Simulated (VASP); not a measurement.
# TiCl2 (P4_2/mnm) in VASP: further runs

Runs on TiCl2. Level: r2SCAN. Tasks: single point.

Everything below comes from runs of VASP 6.6.1. Logs are shortened: lines on timing, memory, paths and dates and some standing lists are left out, and cuts for length are marked.

## (1) The cell of the first run

It takes space group P4_2/mnm (No. 136, tetragonal). The conventional cell has a = 5.868 Å, b = 5.868 Å, c = 3.901 Å, α = 90.00°, β = 90.00°, γ = 90.00°. Within 3.3 Å of Ti (site symmetry mmm) lie 6 Cl at 2.51 to 2.55 Å. Within 3.3 Å of Cl (site symmetry m2m) lie 3 Ti at 2.51 to 2.55 Å and 1 Cl at 3.28 Å.

## (2) Single point, r2SCAN, collinear spin

The input, POSCAR:

```
TiCl2
1.0
    5.8677123407      0.0000000000      0.0000000000
    0.0000000000      5.8677123407      0.0000000000
    0.0000000000      0.0000000000      3.9005020079
Ti Cl
2 4
Direct
    0.0000000000      0.0000000000      0.0000000000
    0.5000000000      0.5000000000      0.5000000000
    0.3025140071      0.3025140071      0.0000000000
    0.6974859929      0.6974859929      0.0000000000
    0.8025140071      0.1974859929      0.5000000000
    0.1974859929      0.8025140071      0.5000000000
```

The input, INCAR.step1:

```
SYSTEM = TiCl2
PREC = Accurate
ENCUT = 550
ISMEAR = -1
SIGMA = 0.1
LREAL = .FALSE.
LASPH = .TRUE.
NELM = 200
ISPIN = 2
MAGMOM = 1.6 1.6 0 0 0 0
LMAXMIX = 4
NBANDS = 39
GGA = PE
ALGO = Normal
EDIFF = 1E-5
LWAVE = .TRUE.
LCHARG = .FALSE.
GGA_COMPAT = .FALSE.
```

The input, INCAR.step2:

```
SYSTEM = TiCl2
PREC = Accurate
ENCUT = 550
EDIFF = 1E-6
ISMEAR = -1
SIGMA = 0.1
LREAL = .FALSE.
LASPH = .TRUE.
NELM = 200
ALGO = Normal
ISIF = 2
LWAVE = .FALSE.
LCHARG = .TRUE.
ISPIN = 2
MAGMOM = 1.6 1.6 0 0 0 0
LORBIT = 11
LMAXMIX = 4
METAGGA = R2SCAN
LMIXTAU = .TRUE.
LELF = .TRUE.
LVHAR = .TRUE.
NBANDS = 39
ISTART = 1
GGA_COMPAT = .FALSE.
```

The input, KPOINTS:

```
regular mesh
0
G
  3 3 5
  0 0 0
```

Potentials or basis: VASP PAW PBE potentials, release 64 (Ti_sv, Cl).

Run with:

```bash
cat potpaw_PBE.64/Ti_sv/POTCAR potpaw_PBE.64/Cl/POTCAR > POTCAR
cp INCAR.step1 INCAR
mpirun -np 1 vasp_std > vasp.out
cp INCAR.step2 INCAR
mpirun -np 1 vasp_std > vasp.out
```

OUTCAR:

```text
SYSTEM = TiCl2
   PREC = Accurate
   ENCUT = 550
   EDIFF = 1E-6
   ISMEAR = -1
   LREAL = .FALSE.
   LASPH = .TRUE.
   NELM = 200
   ISIF = 2
   ISPIN = 2
   LORBIT = 11
   METAGGA = R2SCAN
   ISTART = 1

 ion  position               nearest neighbor table
   1  0.000  0.000  0.000-   3 2.51   4 2.51   5 2.55   6 2.55   5 2.55   6 2.55
   2  0.500  0.500  0.500-   5 2.51   6 2.51   3 2.55   4 2.55   3 2.55   4 2.55
   3  0.303  0.303  0.000-   1 2.51   2 2.55   2 2.55
   4  0.697  0.697  0.000-   1 2.51   2 2.55   2 2.55
   5  0.803  0.197  0.500-   2 2.51   1 2.55   1 2.55
   6  0.197  0.803  0.500-   2 2.51   1 2.55   1 2.55

  LATTYP: Found a simple tetragonal cell.
 ALAT       =     5.8677123407
 C/A-ratio  =     0.6647398136

  Lattice vectors:

 A1 = (   5.8677123407,   0.0000000000,   0.0000000000)
 A2 = (   0.0000000000,   5.8677123407,   0.0000000000)
 A3 = (   0.0000000000,   0.0000000000,   3.9005020079)

Analysis of symmetry for initial positions (statically):
=====================================================================
 Subroutine PRICEL returns:
 Original cell was already a primitive cell.

 Routine SETGRP: Setting up the symmetry group for a
 simple tetragonal supercell.

 Subroutine GETGRP returns: Found 16 space group operations
 (whereof  8 operations were pure point group operations)
 out of a pool of 16 trial point group operations.

The static configuration has the point symmetry D_2h.
 The point group associated with its full space group is D_4h.

Analysis of symmetry for dynamics (positions and initial velocities):
=====================================================================
 Subroutine PRICEL returns:
 Original cell was already a primitive cell.

 Routine SETGRP: Setting up the symmetry group for a
 simple tetragonal supercell.

 Subroutine GETGRP returns: Found 16 space group operations
 (whereof  8 operations were pure point group operations)
 out of a pool of 16 trial point group operations.

The dynamic configuration has the point symmetry D_2h.
 The point group associated with its full space group is D_4h.

Analysis of structural, dynamic, and magnetic symmetry:
=====================================================================
 Subroutine PRICEL returns:
 Original cell was already a primitive cell.

 Routine SETGRP: Setting up the symmetry group for a
 simple tetragonal supercell.

 Subroutine GETGRP returns: Found 16 space group operations
 (whereof  8 operations were pure point group operations)
 out of a pool of 16 trial point group operations.

The overall configuration has the point symmetry D_2h.
 The point group associated with its full space group is D_4h.

 Subroutine INISYM returns: Found 16 space group operations
 (whereof  8 operations are pure point group operations),
 and found     1 'primitive' translations

----------------------------------------------------------------------------------------

                                     Primitive cell

  volume of cell :     134.2945

  direct lattice vectors                    reciprocal lattice vectors
     5.867712341  0.000000000  0.000000000     0.170424169  0.000000000  0.000000000
     0.000000000  5.867712341  0.000000000     0.000000000  0.170424169  0.000000000
     0.000000000  0.000000000  3.900502008     0.000000000  0.000000000  0.256377256

  length of vectors
     5.867712341  5.867712341  3.900502008     0.170424169  0.170424169  0.256377256

  position of ions in fractional coordinates (direct lattice)
     0.000000000  0.000000000  0.000000000
     0.500000000  0.500000000  0.500000000
     0.302514007  0.302514007  0.000000000
     0.697485993  0.697485993  0.000000000
     0.802514007  0.197485993  0.500000000
     0.197485993  0.802514007  0.500000000

  ion indices of the primitive-cell ions
   primitive index   ion index
                 1           1
                 2           2
                 3           3
                 4           4
                 5           5
[... 30 lines left out ...]
  0.000000  0.000000  0.000000      1.000000
  0.333333  0.000000  0.000000      4.000000
  0.333333  0.333333  0.000000      4.000000
  0.000000  0.000000  0.200000      2.000000
  0.333333  0.000000  0.200000      8.000000
  0.333333  0.333333  0.200000      8.000000
  0.000000  0.000000  0.400000      2.000000
  0.333333  0.000000  0.400000      8.000000
  0.333333  0.333333  0.400000      8.000000
   k-points           NKPTS =      9   k-points in BZ     NKDIM =      9   number of bands    NBANDS=     39
   number of dos      NEDOS =    301   number of ions     NIONS =      6
   total plane-waves  NPLWV =  69120
   dimension x,y,z NGX =    48 NGY =   48 NGZ =   30
   dimension x,y,z NGXF=    96 NGYF=   96 NGZF=   60
   ions per type =               2   4
   NGX,Y,Z   is equivalent  to a cutoff of  13.60, 13.60, 12.79 a.u.
   NGXF,Y,Z  is equivalent  to a cutoff of  27.20, 27.20, 25.57 a.u.
 SYSTEM =  TiCl2
   PREC   = accura    normal or accurate (medium, high low for compatibility)
   ISTART =      1    job   : 0-new  1-cont  2-samecut
   ICHARG =      0    charge: 1-file 2-atom 10-const
   ISPIN  =      2    spin polarized calculation?
   LNONCOLLINEAR =      F non collinear calculations
   LSORBIT =      F    spin-orbit coupling
   LASPH  =      T    aspherical Exc in radial PAW
   ENCUT  =  550.0 eV  40.42 Ry    6.36 a.u.  11.22 11.22  7.46*2*pi/ulx,y,z
   NELM   =    200;   NELMIN=  2; NELMDL=  0     # of ELM steps
   EDIFF  = 0.1E-05   stopping-criterion for ELM
   LREAL  =      F    real-space projection
   EDIFFG = 0.1E-04   stopping-criterion for IOM
   NSW    =      0    number of steps for IOM
   IBRION =     -1    ionic relax: 0-MD 1-quasi-New 2-CG
   NFREE  =      0    steps in history (QN), initial steepest desc. (CG)
   ISIF   =      2    stress and relaxation
   ISYM   =      2    0-nonsym 1-usesym 2-fastsym
   POTIM  = 0.5000    time-step for ionic-motion
   TEBEG  =    0.0;   TEEND  =   0.0 temperature during run
   PSTRESS=    0.0 pullay stress
   NELECT =      52.0000    total number of electrons
   NUPDOWN=      -1.0000    fix difference up-down
   EMIN   =  10.00;   EMAX   =-10.00  energy-range for DOS
   EFERMI =   0.00;   METHOD = LEGACY
   ISMEAR =    -1;   SIGMA  =   0.10  broadening in eV -4-tet -1-fermi 0-gaus
   EFERMI_NEDOS =   21; number of points for ismear=-14 and -15
   IALGO  =     38    algorithm
   IMIX   =      4    mixing-type and parameters
     AMIX     =   0.40;   BMIX     =  1.00
     AMIX_MAG =   1.60;   BMIX_MAG =  1.00
  volume/ion in A,a.u.               =      22.38       151.04
  Fermi-wavevector in a.u.,A,eV,Ry     =   1.193227  2.254873 19.371863  1.423792
  Thomas-Fermi vector in A             =   2.329247
   LORBIT       =     11    0 simple, 1 ext, 2 COOP (PROOUT), +10 PAW based schemes
   METAGGA = R2SCAN    functional components
   LHFCALC =     F    Hartree Fock is set to
   AEXX    =    0.0000 exact exchange contribution
   IVDW    =     0    specifies the selected vdW correction
   LEPSILON=     F    determine dielectric tensor
   LRPA    =     F    only Hartree local field effects (RPA)
 spin polarized calculation
  energy-cutoff  :      550.00
  volume of cell :      134.29
 maximum number of plane-waves:      3946
 NGX is ok and might be reduce to    48
   NGX = 23   NGY = 23   NGZ = 15

 number of electron      51.9999997 magnetization       3.9999941

 Free energy of the ion-electron system (eV)
  ---------------------------------------------------
  ext. energy  EPLUGINS =         0.00000000
  ---------------------------------------------------
  free energy    TOTEN  =       -60.59267767 eV

  energy without entropy =      -60.57212698  energy(sigma->0) =      -60.58240232

 E-fermi :   5.2894     XC(G=0):  -9.6648

 val. band max:        4.9730024325   @ k =   0.0000   0.0000   0.4000
 cond. band min:       5.4684423472   @ k =   0.0000   0.0000   0.2000
 fundamental gap:      0.4954399146
 Fermi energy:         5.2894253038

 spin component 1

 k-point     1 :       0.0000    0.0000    0.0000
  band No.  band energies     occupation
      1     -54.9240      1.00000
      2     -54.9236      1.00000
      3     -30.3275      1.00000
      4     -30.3275      1.00000
      5     -30.2925      1.00000
      6     -30.2925      1.00000
[... 358 lines left out ...]
     37      10.8078      0.00000
     38      10.8368      0.00000
 Fermi energy:         5.2894253038

 spin component 2

 k-point     1 :       0.0000    0.0000    0.0000
  band No.  band energies     occupation
      1     -53.0756      1.00000
      2     -53.0750      1.00000
      3     -28.6831      1.00000
      4     -28.6831      1.00000
      5     -28.4754      1.00000
      6     -28.4754      1.00000
[... 358 lines left out ...]
     37      11.2141      0.00000
     38      11.4135      0.00000
 [bands above 38 left out]

------------------------ aborting loop because EDIFF is reached ----------------------------------------

  FORCE on cell =-STRESS in cart. coord.  units (eV):
  Direction    XX          YY          ZZ          XY          YZ          ZX
  --------------------------------------------------------------------------------------
  -------------------------------------------------------------------------------------
  Total        0.0979705      0.0979705      0.1724257      0.0000000      0.0000000      0.0000000
  in kB        1.1688204      1.1688204      2.0570954      0.0000000      0.0000000      0.0000000
  external PRESSURE =       1.4649121 kB  Pullay stress =       0.0000000 kB

 VOLUME and BASIS-vectors are now :
 -----------------------------------------------------------------------------
  energy-cutoff  :      550.00
  volume of cell :      134.29
      direct lattice vectors                 reciprocal lattice vectors
     5.867712341  0.000000000  0.000000000     0.170424169  0.000000000  0.000000000
     0.000000000  5.867712341  0.000000000     0.000000000  0.170424169  0.000000000
     0.000000000  0.000000000  3.900502008     0.000000000  0.000000000  0.256377256

 POSITION                                       TOTAL-FORCE (eV/Angst)
 -----------------------------------------------------------------------------------
      0.00000      0.00000      0.00000         0.000000      0.000000     -0.000000
      2.93386      2.93386      1.95025         0.000000      0.000000     -0.000000
      1.77507      1.77507      0.00000        -0.004527     -0.004527      0.000000
      4.09265      4.09265      0.00000         0.004527      0.004527     -0.000000
      4.70892      1.15879      1.95025        -0.004527      0.004527     -0.000000
      1.15879      4.70892      1.95025         0.004527     -0.004527      0.000000
 -----------------------------------------------------------------------------------
    total drift:                               -0.000000     -0.000000     -0.000000

  FREE ENERGIE OF THE ION-ELECTRON SYSTEM (eV)
  ---------------------------------------------------
  free  energy   TOTEN  =       -60.5926776654 eV

  energy  without entropy=      -60.5721269824  energy(sigma->0) =      -60.58240232

 total charge

# of ion       s       p       d       tot
------------------------------------------
    1        2.101   6.053   1.988  10.142
    2        2.101   6.053   1.988  10.142
    3        1.598   3.609   0.000   5.207
    4        1.598   3.609   0.000   5.207
    5        1.598   3.609   0.000   5.207
    6        1.598   3.609   0.000   5.207
--------------------------------------------------
tot         10.594  26.543   3.976  41.112

 magnetization (x)

# of ion       s       p       d       tot
------------------------------------------
    1        0.020   0.013   1.623   1.655
    2        0.020   0.013   1.623   1.655
    3       -0.001  -0.019   0.000  -0.020
    4       -0.001  -0.019   0.000  -0.020
    5       -0.001  -0.019   0.000  -0.020
    6       -0.001  -0.019   0.000  -0.020
--------------------------------------------------
tot          0.034  -0.050   3.245   3.230
```

Run time: 6.3 min. Hardware: 1 thread of Oxide Virtual Turin-like, shared host; peak memory 0.33 GiB.

Results:

```
Free energy                                           : -60.5927 eV
Pressure                                              : 0.1 GPa
Largest force                                         : 0.006 eV/Å
Band gap on the k mesh                                : 0.50 eV (least direct gap 0.63 eV)
Net moment                                            : 4.00 μB per cell
Site moments                                          : Ti +1.66; Cl -0.02 μB
Valence electrons inside the program's atomic spheres : Ti 10.14; Cl 5.21
```

Forces on the atoms (eV/Å):
```
Ti   0.000  0.000  0.000
Ti   0.000  0.000  0.000
Cl  -0.005 -0.005  0.000
Cl   0.005  0.005  0.000
Cl  -0.005  0.005  0.000
Cl   0.005 -0.005  0.000
```

Stress tensor (GPa, compression positive):
```
0.12 0.00 0.00
0.00 0.12 0.00
0.00 0.00 0.21
```

Levels at points of the mesh, in eV from the valence-band top:
Spin up:
```csv
k point,band 24,band 25,band 26,band 27,band 28,band 29,band 30,band 31,band 32,band 33
"(0.00, 0.00, 0.00)",-3.72,-0.93,-0.82,-0.41,-0.41,0.54,1.34,1.67,2.79,2.79
```
Spin down:
| k point | band 22 | band 23 | band 24 | band 25 | band 26 | band 27 |
| --- | --- | --- | --- | --- | --- | --- |
| (0.00, 0.00, 0.00) | -4.01 | -4.01 | -3.71 | 1.54 | 1.67 | 1.87 |

Caveat: semilocal functionals underestimate gaps, and a narrow one can read as zero; the PAW data sets were made with another functional, which shifts forces and pressure a little.

## (3) Single point, r2SCAN, collinear spin

POSCAR is that of step 2.

The input, INCAR.step1:

```
PREC = Accurate ; ENCUT = 550
ISMEAR = -1 ; SIGMA = 0.1
LREAL = F ; LASPH = T
NELM = 200 ; ISPIN = 2
MAGMOM = 1.6 1.6 0 0 0 0 ; LMAXMIX = 4
NBANDS = 39 ; GGA = PE
ALGO = Normal ; EDIFF = 1E-5
LWAVE = T ; LCHARG = F
GGA_COMPAT = F
```

The input, INCAR.step2:

```
PREC = Accurate ; ENCUT = 550
EDIFF = 1E-6 ; ISMEAR = -1
SIGMA = 0.1 ; LREAL = F
LASPH = T ; NELM = 200
ALGO = Normal ; ISIF = 2
LWAVE = F ; LCHARG = F
ISPIN = 2 ; MAGMOM = 1.6 1.6 0 0 0 0
LORBIT = 11 ; LMAXMIX = 4
METAGGA = R2SCAN ; LMIXTAU = T
NBANDS = 39 ; ISTART = 1
GGA_COMPAT = F
```

The input, KPOINTS:

```
Automatic mesh
0
Gamma
  3 3 5
```

Potentials or basis: VASP PAW PBE potentials, release 64 (Ti_sv, Cl).

Run with:

```bash
cat potpaw_PBE.64/Ti_sv/POTCAR potpaw_PBE.64/Cl/POTCAR > POTCAR
cp INCAR.step1 INCAR
mpirun -np 1 vasp_std > vasp.out
cp INCAR.step2 INCAR
mpirun -np 1 vasp_std > vasp.out
```

OUTCAR:

```text
PREC = Accurate
   ENCUT = 550
   EDIFF = 1E-6
   ISMEAR = -1
   LREAL = F
   LASPH = T
   NELM = 200
   ISIF = 2
   ISPIN = 2
   LORBIT = 11
   METAGGA = R2SCAN
   ISTART = 1

 ion  position               nearest neighbor table
   1  0.000  0.000  0.000-   3 2.51   4 2.51   5 2.55   6 2.55   5 2.55   6 2.55
   2  0.500  0.500  0.500-   5 2.51   6 2.51   3 2.55   4 2.55   3 2.55   4 2.55
   3  0.303  0.303  0.000-   1 2.51   2 2.55   2 2.55
   4  0.697  0.697  0.000-   1 2.51   2 2.55   2 2.55
   5  0.803  0.197  0.500-   2 2.51   1 2.55   1 2.55
   6  0.197  0.803  0.500-   2 2.51   1 2.55   1 2.55

  LATTYP: Found a simple tetragonal cell.
 ALAT       =     5.8677123407
 C/A-ratio  =     0.6647398136

  Lattice vectors:

 A1 = (   5.8677123407,   0.0000000000,   0.0000000000)
[... 958 lines left out ...]
      0.00000      0.00000      0.00000         0.000000      0.000000     -0.000000
      2.93386      2.93386      1.95025         0.000000      0.000000     -0.000000
      1.77507      1.77507      0.00000        -0.004527     -0.004527      0.000000
      4.09265      4.09265      0.00000         0.004527      0.004527     -0.000000
      4.70892      1.15879      1.95025        -0.004527      0.004527     -0.000000
      1.15879      4.70892      1.95025         0.004527     -0.004527      0.000000
 -----------------------------------------------------------------------------------
    total drift:                               -0.000000     -0.000000     -0.000000

  FREE ENERGIE OF THE ION-ELECTRON SYSTEM (eV)
  ---------------------------------------------------
  free  energy   TOTEN  =       -60.5926776654 eV

  energy  without entropy=      -60.5721269824  energy(sigma->0) =      -60.58240232

 total charge

# of ion       s       p       d       tot
------------------------------------------
    1        2.101   6.053   1.988  10.142
    2        2.101   6.053   1.988  10.142
    3        1.598   3.609   0.000   5.207
    4        1.598   3.609   0.000   5.207
    5        1.598   3.609   0.000   5.207
    6        1.598   3.609   0.000   5.207
--------------------------------------------------
tot         10.594  26.543   3.976  41.112

 magnetization (x)

# of ion       s       p       d       tot
------------------------------------------
    1        0.020   0.013   1.623   1.655
    2        0.020   0.013   1.623   1.655
    3       -0.001  -0.019   0.000  -0.020
    4       -0.001  -0.019   0.000  -0.020
    5       -0.001  -0.019   0.000  -0.020
    6       -0.001  -0.019   0.000  -0.020
--------------------------------------------------
tot          0.034  -0.050   3.245   3.230
```

Run time: 6.6 min. Hardware: 1 thread of Oxide Virtual Turin-like, shared host; peak memory 0.32 GiB.

What came out:

```yaml
Free_energy: -60.5927 eV
Pressure: 0.1 GPa
Largest_force: 0.006 eV/Å
Band_gap_on_the_k_mesh: 0.50 eV (least direct gap 0.63 eV)
Net_moment: 4.00 μB per cell
Site_moments: Ti +1.66; Cl -0.02 μB
Valence_electrons_inside_the_program's_atomic_spheres: Ti 10.14; Cl 5.21
```

Forces in eV/Å, atoms in the order of the input:
```
Ti   0.000  0.000  0.000
Ti   0.000  0.000  0.000
Cl  -0.005 -0.005  0.000
Cl   0.005  0.005  0.000
Cl  -0.005  0.005  0.000
Cl   0.005 -0.005  0.000
```

Levels at points of the mesh, in eV from the valence-band top:
Spin up:
```
           k point  band 24  band 25  band 26  band 27  band 28  band 29  band 30  band 31  band 32  band 33
(0.00, 0.00, 0.00)    -3.72    -0.93    -0.82    -0.41    -0.41     0.54     1.34     1.67     2.79     2.79
```
Spin down:
| k point | band 22 | band 23 | band 24 | band 25 | band 26 | band 27 |
| --- | --- | --- | --- | --- | --- | --- |
| (0.00, 0.00, 0.00) | -4.01 | -4.01 | -3.71 | 1.54 | 1.67 | 1.87 |

Caveat: semilocal functionals underestimate gaps, and a narrow one can read as zero; the PAW data sets were made with another functional, which shifts forces and pressure a little.
